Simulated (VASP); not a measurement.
Consider the following.

```
FeO
1.0
    0.00000     2.14912     2.14912
    2.14912     0.00000     2.14912
    2.14912     2.14912     0.00000
Fe O
1 1
Direct
  0.00000   0.00000   0.00000
  0.50000   0.50000   0.50000
```

These are PBE GGA, VASP's PBE PAW potentials (set 64) (plane waves; VASP 6.6.1) values and carry that method's errors. Run with 400 eV cut-off, 9×9×9 Γ-centred mesh, Gaussian smearing of 0.20 eV, potentials Fe O.

At this cut-off the stress carries a Pulay error, which pulls relaxed volumes low. The run has a spin-polarised start. With one Fe per cell, it ends ferromagnetic (4.0 μB per cell). Other spin orders were not tried in this run.

Q: Give the stress tensor in GPa (positive for a compressed cell).

A: 
```
-3.86   0.00   0.00
 0.00  -3.86   0.00
 0.00   0.00  -3.86
```
The pressure is its mean diagonal, -3.86 GPa.

The structure comes from a computed database's FeO entry; how it stands against other phases isn't given here. The cell was not relaxed at this level.
